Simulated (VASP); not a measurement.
# BaNbSbO2 with vdW-DF2: from relaxation to properties, part 2 of 6

What structure does BaNbSbO2 take at this level, and what are its properties? The cell is invented: it takes the structure of a Materials Project entry for BaNbNO2 (space group 123 there), with some of its atoms replaced by other elements, volume scaled by an estimate. It may not be a known or stable phase.

VASP 6.6.1; vdW-DF2; plane waves and PAW (Ba_sv, Sb, Nb_sv, O); invented cell.

Still holding for the runs below: The k-mesh is coarse for a metal.

So far. Step 2 (Rough relaxation of the start cell): It ends with forces that vanish by symmetry and a pressure of -0.18 GPa. The relaxed cell has a = 4.427, c = 5.529 Å (conventional setting).

### 3. Relaxing cell and atoms (vdW-DF2)

Properties are meant for the cell that this level of theory prefers, so cell and atoms are relaxed first (ISIF = 3) until forces and stress are small; EDIFFG sets the threshold.

INCAR

```
SYSTEM = BaNbSbO2
PREC = Accurate
ENCUT = 520
EDIFF = 1E-06
NELM = 100
ISMEAR = 0
SIGMA = 0.05
LREAL = .FALSE.
ALGO = Normal
GGA = ML
AGGAC = 0
LUSE_VDW = .TRUE.
ZAB_VDW = -1.8867
LASPH = .TRUE.
NBANDS = 26
LORBIT = 11
LWAVE = .FALSE.
LCHARG = .FALSE.
KPAR = 2
IBRION = 2
NSW = 60
ISIF = 3
EDIFFG = -0.01
```

POSCAR

```
BaNbSbO2
1.0
    4.4270427900      0.0000000000      0.0000000000
    0.0000000000      4.4270427900      0.0000000000
    0.0000000000      0.0000000000      5.5292939403
Ba Sb Nb O
1 1 1 2
Direct
    0.0000000000      0.0000000000      0.0000000000
    0.5000000000      0.5000000000      0.0000000000
    0.5000000000      0.5000000000      0.5000000000
    0.0000000000      0.5000000000      0.5000000000
    0.5000000000      0.0000000000      0.5000000000
```

KPOINTS

```
Automatic mesh
0
Gamma
5 5 4
0 0 0
```

PAW data sets: Ba_sv, Sb, Nb_sv and O (PBE family, release 64).

On the command line:

```console
mpirun -np 2 vasp_std
```

The program printed:

```text
[banner, memory and clock lines left out]
running    2 mpi-ranks, on    1 nodes
 distrk:  each k-point on    1 cores,    2 groups
 distr:  one band on    1 cores,    1 groups

 POSCAR found type information on POSCAR BaSbNbO
 POSCAR found :  4 types and       5 ions
 [... a notice as in an earlier step ...]

 [... a notice as in an earlier step ...]

 LDA part: xc-table for (Slater+PW92), standard interpolation
 POSCAR, INCAR and KPOINTS ok, starting setup
 FFT: planning ... GRIDC
 FFT: planning ... GRID_SOFT
 FFT: planning ... GRID
 WAVECAR not read
 entering main loop
       N       E                     dE             d eps       ncg     rms          rms(c)
DAV:   1     0.373739819608E+03    0.37374E+03   -0.19947E+04   936   0.143E+03
DAV:   2     0.218928526638E+01   -0.37155E+03   -0.36428E+03  1240   0.418E+02
DAV:   3    -0.295887618976E+02   -0.31778E+02   -0.31550E+02  1378   0.114E+02
DAV:   4    -0.311957655020E+02   -0.16070E+01   -0.16035E+01  1552   0.243E+01
DAV:   5    -0.312350263326E+02   -0.39261E-01   -0.39252E-01  1458   0.265E+00    0.179E+01
DAV:   6    -0.241375728853E+02    0.70975E+01   -0.81533E+01  1374   0.408E+01    0.140E+01
DAV:   7    -0.222540146570E+02    0.18836E+01   -0.25376E+01  1408   0.267E+01    0.503E+00
DAV:   8    -0.219297721131E+02    0.32424E+00   -0.16369E+00  1266   0.703E+00    0.262E+00
DAV:   9    -0.219409156291E+02   -0.11144E-01   -0.94873E-01  1720   0.541E+00    0.214E+00
DAV:  10    -0.218886158490E+02    0.52300E-01   -0.43515E-01  1386   0.325E+00    0.473E-01
DAV:  11    -0.218883041164E+02    0.31173E-03   -0.27765E-02  1322   0.977E-01    0.228E-01
DAV:  12    -0.218886066010E+02   -0.30248E-03   -0.20976E-03  1416   0.347E-01    0.667E-02
DAV:  13    -0.218886286911E+02   -0.22090E-04   -0.11205E-03  1572   0.173E-01    0.423E-02
DAV:  14    -0.218886059072E+02    0.22784E-04   -0.83140E-05  1428   0.616E-02    0.129E-02
DAV:  15    -0.218886117715E+02   -0.58643E-05   -0.13634E-05  1196   0.296E-02    0.112E-02
DAV:  16    -0.218886091369E+02    0.26346E-05   -0.11719E-05  1426   0.202E-02    0.103E-03
DAV:  17    -0.218886091299E+02    0.69758E-08   -0.58207E-07   646   0.565E-03
   1 F= -.21888609E+02 E0= -.21887536E+02  d E =-.218886E+02
 curvature:   0.00 expect dE= 0.000E+00 dE for cont linesearch  0.000E+00
 trial: gam= 0.00000 g(F)=  0.000E+00 g(S)=  0.332E-01 ort = 0.000E+00 (trialstep = 0.100E+01)
 search vector abs. value=  0.332E-01
 bond charge predicted
       N       E                     dE             d eps       ncg     rms          rms(c)
DAV:   1    -0.220914972479E+02   -0.20289E+00   -0.65048E+00  1102   0.210E+01    0.275E+00
DAV:   2    -0.219551614957E+02    0.13634E+00   -0.10808E+00  1342   0.604E+00    0.116E+00
DAV:   3    -0.219132361202E+02    0.41925E-01   -0.19784E-01  1282   0.153E+00    0.677E-01
DAV:   4    -0.219025671592E+02    0.10669E-01   -0.63131E-02  1728   0.175E+00    0.452E-01
DAV:   5    -0.219001583836E+02    0.24088E-02   -0.19022E-02  1274   0.630E-01    0.221E-01
DAV:   6    -0.219004234761E+02   -0.26509E-03   -0.13937E-03  1596   0.201E-01    0.158E-01
DAV:   7    -0.219007898709E+02   -0.36639E-03   -0.48600E-04  1696   0.113E-01    0.888E-02
DAV:   8    -0.219008340582E+02   -0.44187E-04   -0.24925E-04  1664   0.885E-02    0.153E-02
DAV:   9    -0.219008355825E+02   -0.15243E-05   -0.17034E-05  1368   0.223E-02    0.774E-03
DAV:  10    -0.219008354868E+02    0.95740E-07   -0.61913E-07   836   0.523E-03
   2 F= -.21900835E+02 E0= -.21899748E+02  d E =-.122264E-01
[...]
3 F= -.21901600E+02 E0= -.21900521E+02  d E =-.129908E-01
[...]
4 F= -.21902554E+02 E0= -.21901421E+02  d E =-.954241E-03
 trial-energy change:   -0.000954  1 .order   -0.000939   -0.003046    0.001167
 step:   0.6983(harm=  0.6943)  dis= 0.00000  next Energy=   -21.902713 (dE=-0.111E-02)
 bond charge predicted
       N       E                     dE             d eps       ncg     rms          rms(c)
DAV:   1    -0.219036411661E+02   -0.10876E-02   -0.38764E-02  1032   0.145E+00    0.183E-01
DAV:   2    -0.219030633244E+02    0.57784E-03   -0.82649E-03  1420   0.408E-01    0.955E-02
DAV:   3    -0.219028149364E+02    0.24839E-03   -0.16614E-03  1442   0.168E-01    0.559E-02
DAV:   4    -0.219027342700E+02    0.80666E-04   -0.26279E-04  1468   0.105E-01    0.320E-02
DAV:   5    -0.219027131898E+02    0.21080E-04   -0.90618E-05  1554   0.535E-02    0.126E-02
DAV:   6    -0.219027129942E+02    0.19553E-06   -0.34982E-06  1084   0.109E-02
   5 F= -.21902713E+02 E0= -.21901603E+02  d E =-.111310E-02
 curvature:  -0.38 expect dE=-0.107E-05 dE for cont linesearch -0.227E-07
 trial: gam= 0.01372 g(F)=  0.113E-64 g(S)=  0.281E-05 ort =-0.144E-04 (trialstep = 0.908E+00)
 search vector abs. value=  0.307E-05
 reached required accuracy - stopping structural energy minimisation
```

Wall time 3.4 min (2 MPI ranks of Intel Xeon 6975P-C (Granite Rapids), shared host); peak memory 1.1 GiB; 6.8 min of CPU time.

OUTCAR, selected parts (step 3):

```text
  LATTYP: Found a simple tetragonal cell.
 ALAT       =     4.4270427900
 C/A-ratio  =     1.2489813635

The static configuration has the point symmetry D_4h.

 Found     18 irreducible k-points:

   dimension x,y,z NGX =    36 NGY =   36 NGZ =   42
   dimension x,y,z NGXF=    72 NGYF=   72 NGZF=   84

   ENCUT  =  520.0 eV  38.22 Ry    6.18 a.u.   8.23  8.23 10.28*2*pi/ulx,y,z

   NELECT =      40.0000    total number of electrons

 E-fermi :   4.8004

 k-point     1 :       0.0000    0.0000    0.0000
  band No.  band energies     occupation
    ...
     15       2.4318      2.00000
     16       2.7524      2.00000
     17       2.7524      2.00000
     18       4.3745      2.00000
     19       4.3745      2.00000
     20       4.8611      0.08597
     21       4.9324      0.00019
     22       5.4862      0.00000
     23       5.4962      0.00000
     24       5.4962      0.00000
    ...

 k-point     2 :       0.2000    0.0000    0.0000
  band No.  band energies     occupation
    ...
     17       2.4142      2.00000
     18       3.9764      2.00000
     19       4.3759      2.00000
     20       4.4186      2.00000
     21       4.5261      2.00000
     22       5.3636      0.00000
     23       5.5661      0.00000
     24       5.7717      0.00000
     25       7.1827      0.00000
     26       7.5110      0.00000

Total vdW correction in eV:      6.7004903

  Total        0.0079775      0.0079775      0.0128205      0.0000000      0.0000000      0.0000000
  in kB        0.1160008      0.1160008      0.1864237      0.0000000      0.0000000      0.0000000
  external PRESSURE =       0.1394751 kB  Pullay stress =       0.0000000 kB

  energy-cutoff  :      520.00
  volume of cell :      110.18
      direct lattice vectors                 reciprocal lattice vectors
     4.428616608  0.000000000  0.000000000     0.225804148  0.000000000  0.000000000
     0.000000000  4.428616608  0.000000000     0.000000000  0.225804148 -0.000000000
     0.000000000  0.000000000  5.617950745     0.000000000 -0.000000000  0.178000849

 POSITION                                       TOTAL-FORCE (eV/Angst)
 -----------------------------------------------------------------------------------
      0.00000      0.00000      0.00000         0.000000     -0.000000      0.000000
      2.21431      2.21431      0.00000         0.000000     -0.000000      0.000000
      2.21431      2.21431      2.80898         0.000000      0.000000      0.000000
      0.00000      2.21431      2.80898         0.000000      0.000000      0.000000
      2.21431      0.00000      2.80898         0.000000     -0.000000      0.000000
 -----------------------------------------------------------------------------------
    total drift:                                0.000000      0.000000      0.000000

  FREE ENERGIE OF THE ION-ELECTRON SYSTEM (eV)
  ---------------------------------------------------
  free  energy   TOTEN  =       -21.9027129942 eV

  energy  without entropy=      -21.9004934175  energy(sigma->0) =      -21.90160321

Total vdW correction in eV:      6.7005238

 total charge
# of ion       s       p       d       tot
------------------------------------------
    1        2.036   5.603   0.390   8.029
    2        1.182   1.528   0.017   2.727
    3        2.150   6.008   2.056  10.214
    4        1.558   3.348   0.000   4.906
    5        1.558   3.348   0.000   4.906
--------------------------------------------------
tot          8.485  19.834   2.463  30.782

[... 3 parts as in an earlier step ...]

[... 7 further parts left out ...]
```

CONTCAR:

```
BaNbSbO2
   1.00000000000000
     4.4286166075511870    0.0000000000000000    0.0000000000000000
     0.0000000000000000    4.4286166075511870    0.0000000000000000
     0.0000000000000000    0.0000000000000000    5.6179507446422567
  Ba              Sb              Nb              O
     1     1     1     2
Direct
     0.0000000000000000    0.0000000000000000    0.0000000000000000
     0.5000000000000000    0.5000000000000000    0.0000000000000000
     0.5000000000000000    0.5000000000000000    0.5000000000000000
     0.0000000000000000    0.5000000000000000    0.5000000000000000
     0.5000000000000000    0.0000000000000000    0.5000000000000000
```

Relaxation path:

| step | energy less that of the first step (eV) | largest force (eV/Å) | pressure (GPa) | volume (Å³) |
| --- | --- | --- | --- | --- |
| 1 | 0.0000 | 0.0000 | 1.23 | 108.37 |
| 2 | -0.0122 | 0.0000 | -0.64 | 110.99 |
| 3 | -0.0130 | 0.0000 | -0.30 | 110.47 |
| 4 | -0.0139 | 0.0000 | 0.13 | 110.07 |
| 5 | -0.0141 | 0.0000 | 0.01 | 110.18 |

| conventional cell, symmetrised | before | after | change |
| --- | --- | --- | --- |
| a (Å) | 4.427 | 4.429 | +0.0 % |
| b (Å) | 4.427 | 4.429 | +0.0 % |
| c (Å) | 5.529 | 5.618 | +1.6 % |
| volume (Å³/atom) | 21.67 | 22.04 | +1.7 % |

The relaxed structure:

```cif
data_structure
_symmetry_space_group_name_H-M 'P 1'
_symmetry_Int_Tables_number 1
_cell_length_a 4.4286
_cell_length_b 4.4286
_cell_length_c 5.6180
_cell_angle_alpha 90.000
_cell_angle_beta 90.000
_cell_angle_gamma 90.000
_cell_volume 110.18
loop_
_atom_site_label
_atom_site_type_symbol
_atom_site_fract_x
_atom_site_fract_y
_atom_site_fract_z
_atom_site_occupancy
Ba1 Ba 0.00000 0.00000 0.00000 1
Sb2 Sb 0.50000 0.50000 0.00000 1
Nb3 Nb 0.50000 0.50000 0.50000 1
O4 O 0.00000 0.50000 0.50000 1
O5 O 0.50000 0.00000 0.50000 1
```

Numbers from this step:

```yaml
free_energy_toten: -21.90 eV
energy_at_zero_smearing: -21.90 eV
fermi_energy: 4.800 eV
pressure: 0.01395 GPa
scf_cycles_over_all_ionic_steps: 49
```

It ends with forces that vanish by symmetry and a pressure of 0.01 GPa.

### 4. Second relaxation

A relaxation keeps the plane waves of the cell it began with, so it is repeated from the new cell, on a basis made for it.

INCAR is that of step 3.

POSCAR, as its differences from that of step 3:

```diff
@@ -2,5 +2,5 @@
 1.0
-    4.4270427900      0.0000000000      0.0000000000
-    0.0000000000      4.4270427900      0.0000000000
-    0.0000000000      0.0000000000      5.5292939403
+    4.4286166076      0.0000000000      0.0000000000
+    0.0000000000      4.4286166076      0.0000000000
+    0.0000000000      0.0000000000      5.6179507446
 Ba Sb Nb O
```

KPOINTS is that of step 3.

On the command line:

```console
mpirun -np 2 vasp_std
```

The program printed:

```text
[... set-up lines as in an earlier step ...]
 entering main loop
       N       E                     dE             d eps       ncg     rms          rms(c)
DAV:   1     0.373995859261E+03    0.37400E+03   -0.19932E+04   936   0.143E+03
DAV:   2     0.346160709652E+01   -0.37053E+03   -0.36283E+03  1278   0.414E+02
DAV:   3    -0.295640262673E+02   -0.33026E+02   -0.32806E+02  1364   0.116E+02
DAV:   4    -0.314079486565E+02   -0.18439E+01   -0.18394E+01  1544   0.267E+01
DAV:   5    -0.314516287897E+02   -0.43680E-01   -0.43670E-01  1486   0.285E+00    0.179E+01
DAV:   6    -0.242467104939E+02    0.72049E+01   -0.82796E+01  1374   0.407E+01    0.143E+01
DAV:   7    -0.223151075815E+02    0.19316E+01   -0.26673E+01  1412   0.272E+01    0.515E+00
DAV:   8    -0.219630654123E+02    0.35204E+00   -0.15857E+00  1266   0.688E+00    0.279E+00
DAV:   9    -0.219614987062E+02    0.15667E-02   -0.11760E+00  1688   0.585E+00    0.225E+00
DAV:  10    -0.219035112580E+02    0.57987E-01   -0.47634E-01  1400   0.335E+00    0.502E-01
DAV:  11    -0.219032667799E+02    0.24448E-03   -0.27649E-02  1360   0.976E-01    0.245E-01
DAV:  12    -0.219036571134E+02   -0.39033E-03   -0.23513E-03  1388   0.358E-01    0.719E-02
DAV:  13    -0.219036615781E+02   -0.44648E-05   -0.12988E-03  1568   0.182E-01    0.425E-02
DAV:  14    -0.219036385920E+02    0.22986E-04   -0.86486E-05  1398   0.633E-02    0.126E-02
DAV:  15    -0.219036443408E+02   -0.57488E-05   -0.13687E-05  1162   0.303E-02    0.104E-02
DAV:  16    -0.219036420322E+02    0.23086E-05   -0.90200E-06  1324   0.182E-02    0.124E-03
DAV:  17    -0.219036420278E+02    0.43606E-08   -0.69140E-07   642   0.583E-03
   1 F= -.21903642E+02 E0= -.21902532E+02  d E =-.219036E+02
 curvature:   0.00 expect dE= 0.000E+00 dE for cont linesearch  0.000E+00
 trial: gam= 0.00000 g(F)=  0.000E+00 g(S)=  0.115E-04 ort = 0.000E+00 (trialstep = 0.100E+01)
 search vector abs. value=  0.115E-04
 reached required accuracy - stopping structural energy minimisation
```

It took 60 s on 2 MPI ranks; peak memory 1.1 GiB; 2 min of CPU time.

From OUTCAR (step 4):

```text
  LATTYP: Found a simple tetragonal cell.
 ALAT       =     4.4286166076
 C/A-ratio  =     1.2685565815

The static configuration has the point symmetry D_4h.

 Found     18 irreducible k-points:

   ENCUT  =  520.0 eV  38.22 Ry    6.18 a.u.   8.23  8.23 10.45*2*pi/ulx,y,z

   NELECT =      40.0000    total number of electrons

 E-fermi :   4.8003

 k-point     1 :       0.0000    0.0000    0.0000
  band No.  band energies     occupation
    ...
     15       2.4320      2.00000
     16       2.7523      2.00000
     17       2.7523      2.00000
     18       4.3741      2.00000
     19       4.3741      2.00000
     20       4.8609      0.08669
     21       4.9318      0.00020
     22       5.4857      0.00000
     23       5.4960      0.00000
     24       5.4960      0.00000
    ...

 k-point     2 :       0.2000    0.0000    0.0000
  band No.  band energies     occupation
    ...
     17       2.4141      2.00000
     18       3.9762      2.00000
     19       4.3757      2.00000
     20       4.4182      2.00000
     21       4.5259      2.00000
     22       5.3633      0.00000
     23       5.5657      0.00000
     24       5.7712      0.00000
     25       7.1829      0.00000
     26       7.5109      0.00000

Total vdW correction in eV:      6.7004978

  Total        0.0126988      0.0126988      0.0294214      0.0000000      0.0000000      0.0000000
  in kB        0.1846535      0.1846535      0.4278189      0.0000000      0.0000000      0.0000000
  external PRESSURE =       0.2657086 kB  Pullay stress =       0.0000000 kB

  energy-cutoff  :      520.00
  volume of cell :      110.18
      direct lattice vectors                 reciprocal lattice vectors
     4.428616608  0.000000000  0.000000000     0.225804148  0.000000000  0.000000000
     0.000000000  4.428616608  0.000000000     0.000000000  0.225804148  0.000000000
     0.000000000  0.000000000  5.617950745     0.000000000  0.000000000  0.178000849

 POSITION                                       TOTAL-FORCE (eV/Angst)
 -----------------------------------------------------------------------------------
      0.00000      0.00000      0.00000         0.000000      0.000000      0.000000
      2.21431      2.21431      0.00000         0.000000      0.000000      0.000000
      2.21431      2.21431      2.80898         0.000000      0.000000      0.000000
      0.00000      2.21431      2.80898         0.000000      0.000000      0.000000
      2.21431      0.00000      2.80898         0.000000      0.000000      0.000000
 -----------------------------------------------------------------------------------
    total drift:                                0.000000      0.000000      0.000000

  FREE ENERGIE OF THE ION-ELECTRON SYSTEM (eV)
  ---------------------------------------------------
  free  energy   TOTEN  =       -21.9036420278 eV

  energy  without entropy=      -21.9014219244  energy(sigma->0) =      -21.90253198

Total vdW correction in eV:      6.7005114

 total charge
# of ion       s       p       d       tot
------------------------------------------
    1        2.036   5.603   0.390   8.029
    2        1.182   1.528   0.017   2.727
    3        2.150   6.008   2.056  10.214
    4        1.558   3.348   0.000   4.906
    5        1.558   3.348   0.000   4.906
--------------------------------------------------
tot          8.484  19.834   2.463  30.781

[... 5 parts as in an earlier step ...]

[... 6 further parts left out ...]
```

Little changed from the start: no atom moved by 0.005 Å and no cell edge by 0.1 %.

This step gave:

```
pressure                        : 0.02657 GPa
SCF cycles over all ionic steps : 17
```

It ends with forces that vanish by symmetry and a pressure of 0.03 GPa. The volume moved by under 0.01 %: the run met its threshold at the first step.

(Continued in part 3 of 6.)

[Lines on the potential files, build, host, timing and source positions are cut from VASP's logs without a mark.]

[Logs are printed without paths, hosts, clocks, repeated set-up lines and the standing remarks that a program may print on its own settings, such as how far it seeks lower states.]

[Hosts, paths, dates, database ids (printed as entryN), source tags and the programs' standing remarks are cut or masked in the printed files.]

[A measured line is paired with the nearest computed mode of its activity, which favours agreement.]

[In band tables of VASP the shares of atoms and orbitals are scaled to a sum of 1 inside the atoms' spheres.]
